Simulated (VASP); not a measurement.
Method: r2SCAN meta-GGA, VASP's PBE PAW potentials (set 64) (plane waves; VASP 6.6.1).

VASP input:

INCAR:
```
SYSTEM = Sr(111) slab
PREC = Normal; ENCUT = 400; LREAL = .False.
LASPH = .True.
EDIFF = 1E-5; NELM = 100; NELMIN = 4
ALGO = Normal; LMAXMIX = 4; LMIXTAU = .True.
ISMEAR = 1; SIGMA = 0.1
METAGGA = R2SCAN
IBRION = 2; NSW = 50; ISIF = 2
EDIFFG = -0.03
LWAVE = .True.; LCHARG = .False.
DIPOL = 0.5 0.5 0.5
LDIPOL = .True.; IDIPOL = 3
```

### KPOINTS
```
Automatic mesh
0
Gamma
8 8 1
0 0 0
```

POSCAR:
```
Sr(111) slab
1
    4.3091749575    -0.0000000000    -0.0000000000
   -2.1545879799     3.7318547719     0.0000000000
    0.0000000000     0.0000000000    25.5900518766
Sr
3
Direct
  0.3333330000   0.6666670000   0.3625080000
  0.0000000000   0.0000000000   0.5000000000
  0.6666670000   0.3333330000   0.6374920000
```

POTCAR, in this order: Sr_sv (PBE.64 set). Program: vasp_std.

The resulting files:

**OSZICAR**
```
       N       E                     dE             d eps       ncg     rms          rms(c)
DAV:   1     0.987009106342E+02    0.98701E+02   -0.12421E+04   556   0.961E+02
DAV:   2    -0.343305633475E+02   -0.13303E+03   -0.13043E+03   413   0.228E+02
DAV:   3    -0.538666365476E+02   -0.19536E+02   -0.19311E+02   646   0.548E+01
DAV:   4    -0.562162263285E+02   -0.23496E+01   -0.23163E+01   568   0.170E+01
DAV:   5    -0.562930831964E+02   -0.76857E-01   -0.76590E-01   613   0.337E+00    0.138E+01
DAV:   6    -0.487357945108E+02    0.75573E+01   -0.12412E+01   586   0.129E+01    0.100E+01
DAV:   7    -0.457669596825E+02    0.29688E+01   -0.15495E+00   608   0.859E+00    0.630E+00
DAV:   8    -0.496605966533E+02   -0.38936E+01   -0.10087E+00   425   0.741E+00    0.164E+00
DAV:   9    -0.458973017193E+02    0.37633E+01   -0.10673E+00   407   0.716E+00    0.110E+00
DAV:  10    -0.458476083727E+02    0.49693E-01   -0.41047E-02   664   0.782E-01    0.110E+00
DAV:  11    -0.458738620930E+02   -0.26254E-01   -0.12134E-02   492   0.684E-01    0.534E-01
DAV:  12    -0.453954913797E+02    0.47837E+00   -0.54285E-02   407   0.230E+00    0.477E-01
DAV:  13    -0.454924655120E+02   -0.96974E-01   -0.67860E-03   428   0.760E-01    0.236E-01
DAV:  14    -0.450082232516E+02    0.48424E+00   -0.54767E-02   392   0.254E+00    0.214E-01
DAV:  15    -0.449387011251E+02    0.69522E-01   -0.28368E-03   656   0.543E-01    0.156E-01
DAV:  16    -0.448107582506E+02    0.12794E+00   -0.85843E-03   404   0.113E+00    0.116E-01
DAV:  17    -0.446409511408E+02    0.16981E+00   -0.33468E-02   392   0.223E+00    0.137E-01
DAV:  18    -0.446503745721E+02   -0.94234E-02   -0.10126E-03   428   0.350E-01    0.133E-01
DAV:  19    -0.446351075580E+02    0.15267E-01   -0.11675E-03   410   0.408E-01    0.134E-01
DAV:  20    -0.446342275326E+02    0.88003E-03   -0.44617E-05   496   0.298E-02    0.132E-01
DAV:  21    -0.446568112631E+02   -0.22584E-01   -0.12412E-03   404   0.369E-01    0.159E-01
DAV:  22    -0.446719241708E+02   -0.15113E-01   -0.79798E-04   599   0.210E-01    0.190E-01
DAV:  23    -0.447014492174E+02   -0.29525E-01   -0.10239E-02   392   0.115E+00    0.236E-01
DAV:  24    -0.447076084155E+02   -0.61592E-02   -0.61816E-03   392   0.944E-01    0.232E-01
DAV:  25    -0.447444387040E+02   -0.36830E-01   -0.23830E-02   386   0.172E+00    0.148E-01
DAV:  26    -0.447393189247E+02    0.51198E-02   -0.72396E-04   618   0.181E-01    0.106E-01
DAV:  27    -0.447645101130E+02   -0.25191E-01   -0.68538E-03   392   0.913E-01    0.192E-01
DAV:  28    -0.447503791488E+02    0.14131E-01   -0.61974E-03   415   0.883E-01    0.143E-01
DAV:  29    -0.447554654918E+02   -0.50863E-02   -0.65617E-04   511   0.250E-01    0.153E-01
DAV:  30    -0.447562170553E+02   -0.75156E-03   -0.43760E-05   467   0.510E-02    0.145E-01
DAV:  31    -0.447577998598E+02   -0.15828E-02   -0.17751E-03   392   0.501E-01    0.145E-01
DAV:  32    -0.447599539255E+02   -0.21541E-02   -0.19780E-04   490   0.142E-01    0.149E-01
DAV:  33    -0.447742299934E+02   -0.14276E-01   -0.10470E-02   380   0.116E+00    0.151E-01
DAV:  34    -0.447738911176E+02    0.33888E-03   -0.52754E-02   380   0.258E+00    0.215E-01
DAV:  35    -0.447736990920E+02    0.19203E-03   -0.15441E-03   432   0.333E-01    0.283E-01
DAV:  36    -0.447734917550E+02    0.20734E-03   -0.15110E-04   495   0.308E-02    0.289E-01
DAV:  37    -0.447737959616E+02   -0.30421E-03   -0.29084E-04   435   0.190E-01    0.280E-01
DAV:  38    -0.447806900389E+02   -0.68941E-02   -0.66081E-04   468   0.214E-01    0.203E-01
DAV:  39    -0.447769215966E+02    0.37684E-02   -0.32029E-04   541   0.138E-01    0.155E-01
DAV:  40    -0.447748427656E+02    0.20788E-02   -0.85272E-04   410   0.304E-01    0.134E-01
DAV:  41    -0.447748462207E+02   -0.34551E-05   -0.38048E-05   485   0.283E-02
   1 F= -.44774846E+02 E0= -.44775946E+02  d E =-.447748E+02
```

File OUTCAR:
```
------------------------ aborting loop because EDIFF is reached ----------------------------------------
  FORCE on cell =-STRESS in cart. coord.  units (eV):
  Direction    XX          YY          ZZ          XY          YZ          ZX
  --------------------------------------------------------------------------------------
  Total        1.6493893      1.6493891      1.0251975     -0.0000002      0.0000000      0.0000000
  in kB        6.4216070      6.4216063      3.9914260     -0.0000009      0.0000000      0.0000000
  external PRESSURE =       5.6115464 kB  Pullay stress =       0.0000000 kB
  volume of cell :      411.52
      direct lattice vectors                 reciprocal lattice vectors
     4.309174957  0.000000000  0.000000000     0.232062984  0.133981665  0.000000000
    -2.154587980  3.731854772  0.000000000     0.000000000  0.267963268  0.000000000
     0.000000000  0.000000000 25.590051877     0.000000000  0.000000000  0.039077686
 POSITION                                       TOTAL-FORCE (eV/Angst)
 -----------------------------------------------------------------------------------
     -0.00000      2.48790      9.27660        -0.000000      0.000000      0.008055
      0.00000      0.00000     12.79503         0.000000      0.000000     -0.000000
      2.15459      1.24395     16.31345        -0.000000     -0.000000     -0.008055
 -----------------------------------------------------------------------------------
    total drift:                                0.000000      0.000000      0.000000
  FREE ENERGIE OF THE ION-ELECTRON SYSTEM (eV)
  ---------------------------------------------------
  free  energy   TOTEN  =       -44.7748462207 eV

  energy  without entropy=      -44.7781464747  energy(sigma->0) =      -44.77594631

 reached required accuracy - stopping structural energy minimisation
```
(Selected blocks of OUTCAR.)

The SCF met EDIFF only through one chance small step: the step before still changed the energy by 0.20788E-02 eV, and the density residual rms(c) had stalled, ending at 0.134E-01. The energy, forces and stress are therefore much less converged than EDIFF and the printed digits suggest, and the relaxation stopped at the input geometry on these rough forces. The ZZ stress, which should vanish for a relaxed slab in vacuum, is a numerical residue.

The cell is a thin slab with vacuum, built from Sr (fcc): (111) face.
